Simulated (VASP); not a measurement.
# BiB2P (P-4m2) in VASP: notebook

Runs on BiB2P. Level: PBE. Tasks: single point.

All numbers are computed with VASP 6.6.1; they aren't measurements. Logs are shortened: lines on timing, memory, paths and dates and some standing lists are left out, and cuts for length are marked.

## (1) The cell of the first run

The structure is tetragonal, space group P-4m2 (No. 115). The conventional cell has a = 3.501 Å, b = 3.501 Å, c = 5.085 Å, α = 90.00°, β = 90.00°, γ = 90.00°. Within 2.7 Å of P (site symmetry -4m2) lie 4 B at 2.04 Å. B (site symmetry 2mm) has 2 P at 2.04 Å and 2 Bi at 2.31 Å within 2.7 Å. Within 3.0 Å of Bi (site symmetry -4m2) lie 4 B at 2.31 Å.

## (2) Single point, PBE, non-collinear spin, zero start, spin-orbit coupling

The input, INCAR:

```
PREC = Accurate ; ENCUT = 500
EDIFF = 1E-6 ; ISMEAR = -1
SIGMA = 0.02 ; LREAL = F
LASPH = T ; NELM = 200
ALGO = Normal ; ISIF = 2
LWAVE = F ; LCHARG = T
MAGMOM = 0 0 0 0 0 0 0 0 0 0 0 0 ; LORBIT = 11
LSORBIT = T ; GGA_COMPAT = F
LORBMOM = T ; GGA = PE
LVHAR = T ; NBANDS = 40
```

The input, KPOINTS:

```
regular mesh
0
Gamma
  4 4 4
```

The input, POSCAR:

```
BiB2P
1.0
    3.5008510570      0.0000000000      0.0000000000
    0.0000000000      3.5008510570      0.0000000000
    0.0000000000      0.0000000000      5.0849639769
P B Bi
1 2 1
Direct
    0.0000000000      0.0000000000      0.0000000000
    0.0000000000      0.5000000000      0.7953522901
    0.5000000000      0.0000000000      0.2046477099
    0.5000000000      0.5000000000      0.5000000000
```

Potentials or basis: VASP PAW PBE potentials, release 64 (P, B, Bi_d).

Command:

```console
$ cat potpaw_PBE.64/P/POTCAR potpaw_PBE.64/B/POTCAR potpaw_PBE.64/Bi_d/POTCAR > POTCAR
$ mpirun -np 1 vasp_ncl > vasp.out
```

OUTCAR:

```text
PREC = Accurate
   ENCUT = 500
   EDIFF = 1E-6
   ISMEAR = -1
   LREAL = F
   LASPH = T
   NELM = 200
   ISIF = 2
   LORBIT = 11
   LSORBIT = T
   GGA = PE

 ion  position               nearest neighbor table
   1  0.000  0.000  0.000-   2 2.04   3 2.04   2 2.04   3 2.04
   2  0.000  0.500  0.795-   1 2.04   1 2.04   4 2.31   4 2.31
   3  0.500  0.000  0.205-   1 2.04   1 2.04   4 2.31   4 2.31
   4  0.500  0.500  0.500-   2 2.31   3 2.31   3 2.31   2 2.31

  LATTYP: Found a simple tetragonal cell.
 ALAT       =     3.5008510570
 C/A-ratio  =     1.4524936634

  Lattice vectors:

 A1 = (   3.5008510570,   0.0000000000,   0.0000000000)
 A2 = (   0.0000000000,   3.5008510570,   0.0000000000)
 A3 = (   0.0000000000,   0.0000000000,   5.0849639769)

Analysis of symmetry for initial positions (statically):
=====================================================================
 Subroutine PRICEL returns:
 Original cell was already a primitive cell.

 Routine SETGRP: Setting up the symmetry group for a
 simple tetragonal supercell.

 Subroutine GETGRP returns: Found  8 space group operations
 (whereof  8 operations were pure point group operations)
 out of a pool of 16 trial point group operations.

The static configuration has the point symmetry D_2d.

Analysis of symmetry for dynamics (positions and initial velocities):
=====================================================================
 Subroutine PRICEL returns:
 Original cell was already a primitive cell.

 Routine SETGRP: Setting up the symmetry group for a
 simple tetragonal supercell.

 Subroutine GETGRP returns: Found  8 space group operations
 (whereof  8 operations were pure point group operations)
 out of a pool of 16 trial point group operations.

The dynamic configuration has the point symmetry D_2d.

Analysis of structural, dynamic, and magnetic symmetry:
=====================================================================
 Subroutine PRICEL returns:
 Original cell was already a primitive cell.

 Routine SETGRP: Setting up the symmetry group for a
 simple tetragonal supercell.

 Subroutine GETGRP returns: Found  8 space group operations
 (whereof  8 operations were pure point group operations)
 out of a pool of 16 trial point group operations.

The overall configuration has the point symmetry D_2d.

 Subroutine INISYM returns: Found  8 space group operations
 (whereof  8 operations are pure point group operations),
 and found     1 'primitive' translations

----------------------------------------------------------------------------------------

                                     Primitive cell

  volume of cell :      62.3211

  direct lattice vectors                    reciprocal lattice vectors
     3.500851057  0.000000000  0.000000000     0.285644829  0.000000000  0.000000000
     0.000000000  3.500851057  0.000000000     0.000000000  0.285644829  0.000000000
     0.000000000  0.000000000  5.084963977     0.000000000  0.000000000  0.196658227

  length of vectors
     3.500851057  3.500851057  5.084963977     0.285644829  0.285644829  0.196658227

  position of ions in fractional coordinates (direct lattice)
     0.000000000  0.000000000  0.000000000
     0.000000000  0.500000000  0.795352290
     0.500000000  0.000000000  0.204647710
     0.500000000  0.500000000  0.500000000

  ion indices of the primitive-cell ions
   primitive index   ion index
                 1           1
                 2           2
                 3           3
                 4           4

----------------------------------------------------------------------------------------

 KPOINTS: regular mesh

Automatic generation of k-mesh.
 Grid dimensions read from file:
 generate k-points for:    4    4    4

 Generating k-lattice:

  Cartesian coordinates                     Fractional coordinates (reciprocal lattice)
     0.071411207  0.000000000  0.000000000     0.250000000  0.000000000  0.000000000
     0.000000000  0.071411207  0.000000000     0.000000000  0.250000000  0.000000000
     0.000000000  0.000000000  0.049164557     0.000000000  0.000000000  0.250000000

  Length of vectors
     0.071411207  0.071411207  0.049164557

  Shift w.r.t. Gamma in fractional coordinates (k-lattice)
     0.000000000  0.000000000  0.000000000

 Subroutine IBZKPT returns following result:
 ===========================================

 Found     21 irreducible k-points:

 Following reciprocal coordinates:
            Coordinates               Weight
[... 50 lines left out ...]
   NELECT =      26.0000    total number of electrons
   NUPDOWN=      -1.0000    fix difference up-down
   EMIN   =  10.00;   EMAX   =-10.00  energy-range for DOS
   EFERMI =   0.00;   METHOD = LEGACY
   ISMEAR =    -1;   SIGMA  =   0.02  broadening in eV -4-tet -1-fermi 0-gaus
   EFERMI_NEDOS =   21; number of points for ismear=-14 and -15
   IALGO  =     38    algorithm
   IMIX   =      4    mixing-type and parameters
     AMIX     =   0.40;   BMIX     =  1.00
     AMIX_MAG =   1.60;   BMIX_MAG =  1.00
  volume/ion in A,a.u.               =      15.58       105.14
  Fermi-wavevector in a.u.,A,eV,Ry     =   1.223266  2.311638 20.359481  1.496380
  Thomas-Fermi vector in A             =   2.358383
   LORBIT       =     11    0 simple, 1 ext, 2 COOP (PROOUT), +10 PAW based schemes
   GGA     = PE    functional components
   LHFCALC =     F    Hartree Fock is set to
   AEXX    =    0.0000 exact exchange contribution
   IVDW    =     0    specifies the selected vdW correction
   LEPSILON=     F    determine dielectric tensor
   LRPA    =     F    only Hartree local field effects (RPA)
  energy-cutoff  :      500.00
  volume of cell :       62.32
 maximum number of plane-waves:      3204
 NGX is ok and might be reduce to    28
   NGX = 13   NGY = 13   NGZ = 19

 number of electron      26.0000006 magnetization      -0.0000000     -0.0000000     -0.0000000

 number of electron      26.0000006 magnetization       0.0000000      0.0000000      0.0000000

 number of electron      26.0000006 magnetization      -0.0000000      0.0000000     -0.0000000

 number of electron      26.0000006 magnetization      -0.0000000      0.0000000      0.0000000

 Free energy of the ion-electron system (eV)
  ---------------------------------------------------
  ext. energy  EPLUGINS =         0.00000000
  ---------------------------------------------------
  free energy    TOTEN  =       -21.68080813 eV

  energy without entropy =      -21.68080396  energy(sigma->0) =      -21.68080604

 E-fermi :   8.0261     XC(G=0): -10.5832

 val. band max:        7.8584227432   @ k =   0.0000   0.0000   0.0000
 cond. band min:       8.1863238507   @ k =   0.0000   0.0000   0.5000
 fundamental gap:      0.3279011075
 Fermi energy:         8.0260806644

 k-point     1 :       0.0000    0.0000    0.0000
  band No.  band energies     occupation
      1     -16.7642      1.00000
      2     -16.7642      1.00000
      3     -16.7065      1.00000
      4     -16.7065      1.00000
      5     -13.8794      1.00000
      6     -13.8794      1.00000
[... 850 lines left out ...]
     37      13.5148      0.00000
     38      13.5148      0.00000
 [bands above 38 left out]

------------------------ aborting loop because EDIFF is reached ----------------------------------------

  FORCE on cell =-STRESS in cart. coord.  units (eV):
  Direction    XX          YY          ZZ          XY          YZ          ZX
  --------------------------------------------------------------------------------------
  -------------------------------------------------------------------------------------
  Total        0.4867891      0.4867891      0.2575427      0.0000000     -0.0000000     -0.0000000
  in kB       12.5145799     12.5145799      6.6210169      0.0000000     -0.0000000     -0.0000000
  external PRESSURE =      10.5500589 kB  Pullay stress =       0.0000000 kB

 VOLUME and BASIS-vectors are now :
 -----------------------------------------------------------------------------
  energy-cutoff  :      500.00
  volume of cell :       62.32
      direct lattice vectors                 reciprocal lattice vectors
     3.500851057  0.000000000  0.000000000     0.285644829  0.000000000  0.000000000
     0.000000000  3.500851057  0.000000000     0.000000000  0.285644829  0.000000000
     0.000000000  0.000000000  5.084963977     0.000000000  0.000000000  0.196658227

 POSITION                                       TOTAL-FORCE (eV/Angst)
 -----------------------------------------------------------------------------------
      0.00000      0.00000      0.00000         0.000000     -0.000000      0.000000
      0.00000      1.75043      4.04434         0.000000     -0.000000      0.236130
      1.75043      0.00000      1.04063         0.000000     -0.000000     -0.236130
      1.75043      1.75043      2.54248        -0.000000      0.000000      0.000000
 -----------------------------------------------------------------------------------
    total drift:                                0.000000      0.000000      0.000000

  FREE ENERGIE OF THE ION-ELECTRON SYSTEM (eV)
  ---------------------------------------------------
  free  energy   TOTEN  =       -21.6808081264 eV

  energy  without entropy=      -21.6808039628  energy(sigma->0) =      -21.68080604

 orbital moment (x)

 # of ion     p       d       tot
 ----------------------------------------
  1         0.000   0.000   0.000
  2         0.000   0.000   0.000
  3         0.000   0.000   0.000
  4         0.000  -0.000  -0.000
 ----------------------------------------
            0.000  -0.000  -0.000

 orbital moment (y)

 # of ion     p       d       tot
 ----------------------------------------
  1         0.000   0.000   0.000
  2        -0.000   0.000  -0.000
  3         0.000   0.000   0.000
  4         0.000   0.000   0.000
 ----------------------------------------
            0.000   0.000   0.000

 orbital moment (z)

 # of ion     p       d       tot
 ----------------------------------------
  1         0.000   0.000   0.000
  2         0.000   0.000   0.000
  3         0.000   0.000   0.000
  4         0.000  -0.000  -0.000
 ----------------------------------------
            0.000  -0.000   0.000

 Spin-Orbit-Coupling matrix elements

 Ion:    1  E_soc:     -0.0010044
 l=   1
     0.0000000    -0.0001622    -0.0001778
    -0.0001622     0.0000000    -0.0001622
    -0.0001778    -0.0001622     0.0000000
 l=   2
     0.0000000     0.0000000     0.0000000     0.0000000     0.0000000
     0.0000000     0.0000000     0.0000000     0.0000000     0.0000000
     0.0000000     0.0000000     0.0000000     0.0000000     0.0000000
     0.0000000     0.0000000     0.0000000     0.0000000     0.0000000
     0.0000000     0.0000000     0.0000000     0.0000000     0.0000000
 l=   3
     0.0000000     0.0000000     0.0000000     0.0000000     0.0000000     0.0000000     0.0000000
     0.0000000     0.0000000     0.0000000     0.0000000     0.0000000     0.0000000     0.0000000
     0.0000000     0.0000000     0.0000000     0.0000000     0.0000000     0.0000000     0.0000000
     0.0000000     0.0000000     0.0000000     0.0000000     0.0000000     0.0000000     0.0000000
[... 49 lines left out ...]
 l=   2
     0.0000000    -0.0133937     0.0000000    -0.0133937    -0.0534768
    -0.0133937     0.0000000    -0.0403198    -0.0145725    -0.0142819
     0.0000000    -0.0403198     0.0000000    -0.0403198     0.0000000
    -0.0133937    -0.0145725    -0.0403198     0.0000000    -0.0142819
    -0.0534768    -0.0142819     0.0000000    -0.0142819     0.0000000
 l=   3
     0.0000000     0.0000000     0.0000000     0.0000000     0.0000000     0.0000000     0.0000000
     0.0000000     0.0000000     0.0000000     0.0000000     0.0000000     0.0000000     0.0000000
     0.0000000     0.0000000     0.0000000     0.0000000     0.0000000     0.0000000     0.0000000
     0.0000000     0.0000000     0.0000000     0.0000000     0.0000000     0.0000000     0.0000000
     0.0000000     0.0000000     0.0000000     0.0000000     0.0000000     0.0000000     0.0000000
     0.0000000     0.0000000     0.0000000     0.0000000     0.0000000     0.0000000     0.0000000
     0.0000000     0.0000000     0.0000000     0.0000000     0.0000000     0.0000000     0.0000000

 total charge

# of ion       s       p       d       tot
------------------------------------------
    1        0.985   1.476   0.000   2.461
    2        0.651   1.125   0.000   1.776
    3        0.651   1.125   0.000   1.776
    4        1.413   1.746   9.975  13.135
--------------------------------------------------
tot          3.700   5.473   9.975  19.148

 magnetization (x)

# of ion       s       p       d       tot
------------------------------------------
    1       -0.000   0.000   0.000  -0.000
    2       -0.000   0.000   0.000  -0.000
    3        0.000   0.000   0.000   0.000
    4        0.000   0.000   0.000   0.000
--------------------------------------------------
tot         -0.000   0.000   0.000  -0.000

 magnetization (y)

# of ion       s       p       d       tot
------------------------------------------
    1        0.000   0.000   0.000   0.000
    2        0.000   0.000   0.000   0.000
    3        0.000  -0.000   0.000  -0.000
    4       -0.000   0.000   0.000   0.000
--------------------------------------------------
tot         -0.000  -0.000   0.000   0.000

 magnetization (z)

# of ion       s       p       d       tot
------------------------------------------
    1       -0.000   0.000   0.000  -0.000
    2       -0.000   0.000   0.000  -0.000
    3       -0.000   0.000   0.000  -0.000
    4        0.000  -0.000   0.000  -0.000
--------------------------------------------------
tot         -0.000  -0.000   0.000  -0.000
```

It took 2.8 min on 1 thread of Intel Xeon (Emerald Rapids), shared host; peak memory 0.34 GiB.

What came out:

* Free energy: -21.6808 eV
* Pressure: 1.1 GPa
* Largest force: 0.236 eV/Å
* Net moment: 0.00 μB per cell
* Valence electrons inside the program's atomic spheres: P 2.46; B 1.78; Bi 13.13

Forces in eV/Å, atoms in the order of the input:
```
P    0.000  0.000  0.000
B    0.000  0.000  0.236
B    0.000  0.000 -0.236
Bi   0.000  0.000  0.000
```

Stress tensor (GPa, compression positive):
```
1.25 0.00 0.00
0.00 1.25 0.00
0.00 0.00 0.66
```

Moments on the atoms (μB; x, y, z):
```
P   0.00 0.00 0.00
B   0.00 0.00 0.00
B   0.00 0.00 0.00
Bi  0.00 0.00 0.00
```

Caveat: the k points lie up to 0.45 Å⁻¹ apart.

## (3) Single point, PBE

The input, INCAR:

```
SYSTEM = BiB2P
PREC     = Accurate       ! precision mode
ENCUT    = 500            ! plane-wave cutoff, eV
EDIFF    = 1E-6           ! SCF threshold, eV
ISMEAR   = -1             ! smearing method
SIGMA    = 0.02           ! smearing width, eV
LREAL    = .False.        ! projectors in reciprocal space
LASPH    = .True.         ! aspherical terms in the spheres
NELM     = 120            ! most SCF steps
ALGO     = Normal         ! electronic algorithm
ISIF     = 2              ! what is computed and relaxed
LWAVE    = .False.        ! write WAVECAR
LCHARG   = .True.         ! write CHGCAR
GGA      = PE             ! functional
LELF     = .True.         ! ELF
LVHAR    = .True.       
NBANDS   = 21             ! bands
GGA_COMPAT= .False.
```

The input, KPOINTS:

```
Automatic mesh
0
Gamma
  4 4 4
  0 0 0
```

POSCAR is that of step 2.

Potentials or basis: VASP PAW PBE potentials, release 64 (P, B, Bi_d).

Command:

```console
$ cat potpaw_PBE.64/P/POTCAR potpaw_PBE.64/B/POTCAR potpaw_PBE.64/Bi_d/POTCAR > POTCAR
$ mpirun -np 1 vasp_std > vasp.out
```

Wall time 45 s (1 thread of Intel Xeon 8481C, shared host); peak memory 0.18 GiB.

Results (log left out):

| Item | Value |
| --- | --- |
| Free energy | -20.9880 eV |
| Pressure | 1.1 GPa |
| Largest force | 0.214 eV/Å |
| Band gap on the k mesh | zero (bands 13 and 14 overlap by 0.27 eV) |

Forces in eV/Å, atoms in the order of the input:
```
P    0.000  0.000  0.000
B    0.000  0.000  0.214
B    0.000  0.000 -0.214
Bi   0.000  0.000  0.000
```

Stress tensor (GPa, compression positive):
```
1.33 0.00 0.00
0.00 1.33 0.00
0.00 0.00 0.67
```

Levels at points of the mesh, in eV from the Fermi level:
| k point | band 9 | band 10 | band 11 | band 12 | band 13 | band 14 | band 15 | band 16 | band 17 | band 18 |
| --- | --- | --- | --- | --- | --- | --- | --- | --- | --- | --- |
| (0.00, 0.00, 0.00) | -4.70 | -4.70 | -0.94 | 0.00 | 0.00 | 0.54 | 0.78 | 2.44 | 2.79 | 2.79 |
| (0.50, 0.00, 0.00) | -6.76 | -5.25 | -5.23 | -3.63 | -0.99 | 1.35 | 3.91 | 4.50 | 4.58 | 4.68 |
| (0.50, 0.50, 0.00) | -8.77 | -5.05 | -4.29 | -4.29 | -3.40 | -0.27 | 0.62 | 0.62 | 1.70 | 8.36 |
| (0.00, 0.00, 0.50) | -4.47 | -4.21 | -4.21 | -1.70 | -1.70 | 0.08 | 1.09 | 3.71 | 3.99 | 6.05 |
| (0.50, 0.00, 0.50) | -8.54 | -3.61 | -2.45 | -2.02 | -0.68 | 1.17 | 1.21 | 2.70 | 4.08 | 4.24 |
| (0.50, 0.50, 0.50) | -8.38 | -5.54 | -5.54 | -5.46 | -5.10 | 4.20 | 4.28 | 4.28 | 4.92 | 5.19 |

Caveat: the k points lie up to 0.45 Å⁻¹ apart; spin-orbit coupling is left out, which moves the levels of the heavy elements.

## (4) Single point, PBE

The input, INCAR:

```
SYSTEM = BiB2P
ALGO = Normal
EDIFF = 1E-6
ENCUT = 500
GGA = PE
GGA_COMPAT = .False.
ISIF = 2
ISMEAR = -1
LASPH = .True.
LCHARG = .True.
LELF = .True.
LREAL = .False.
LVHAR = .True.
LWAVE = .False.
NBANDS = 21
NELM = 120
PREC = Accurate
SIGMA = 0.02
```

The input, KPOINTS:

```
k-points
0
Gamma
  6 6 4
  0 0 0
```

POSCAR is that of step 3.

Command:

```console
$ cat potpaw_PBE.64/P/POTCAR potpaw_PBE.64/B/POTCAR potpaw_PBE.64/Bi_d/POTCAR > POTCAR
$ mpirun -np 1 vasp_std > vasp.out
```

Wall time 31 s (1 thread of Intel Xeon (Emerald Rapids), shared host); peak memory 0.19 GiB.

Results (log left out):

```
Free energy            : -21.0810 eV
Pressure               : 1.2 GPa
Largest force          : 0.116 eV/Å
Band gap on the k mesh : zero (bands 13 and 14 overlap by 0.29 eV)
```

Forces in eV/Å, atoms in the order of the input:
```
P    0.000  0.000  0.000
B    0.000  0.000  0.116
B    0.000  0.000 -0.116
Bi   0.000  0.000  0.000
```

Levels at points of the mesh, in eV from the Fermi level:
| k point | band 11 | band 12 | band 13 | band 14 | band 15 | band 16 |
| --- | --- | --- | --- | --- | --- | --- |
| (0.00, 0.00, 0.00) | -0.95 | 0.00 | 0.00 | 0.55 | 0.78 | 2.45 |
| (0.50, 0.00, 0.00) | -5.22 | -3.64 | -0.98 | 1.33 | 3.92 | 4.50 |
| (0.50, 0.50, 0.00) | -4.28 | -4.28 | -3.40 | -0.28 | 0.62 | 0.62 |
| (0.00, 0.00, 0.50) | -4.22 | -1.69 | -1.69 | 0.07 | 1.08 | 3.72 |
| (0.50, 0.00, 0.50) | -2.44 | -2.02 | -0.67 | 1.17 | 1.21 | 2.71 |
| (0.50, 0.50, 0.50) | -5.53 | -5.46 | -5.11 | 4.20 | 4.28 | 4.28 |

Caveat: spin-orbit coupling is left out, which moves the levels of the heavy elements.

## (5) Overview

| spin | k mesh | gap on the mesh (eV) | pressure (GPa) | largest force (eV/Å) |
| --- | --- | --- | --- | --- |
| non-collinear, zero start, SOC | 4 × 4 × 4 | - | 1.1 | 0.24 |
| off | 4 × 4 × 4 | none | 1.1 | 0.21 |
| off | 6 × 6 × 4 | none | 1.2 | 0.12 |

Alike in all rows: task single point; level PBE; potentials or basis VASP PAW PBE potentials, release 64 (P, B, Bi_d); cell as given; cutoff (eV) 500; smearing fermi-dirac 0.02 eV.

Caveats: some runs use coarse meshes; spin-orbit coupling is left out, which moves the levels of the heavy elements (at least some runs).

Absolute energies hang on the potentials; compare differences alone.

The gap in the log of VASP goes by the Fermi energy; the results here count the filled bands.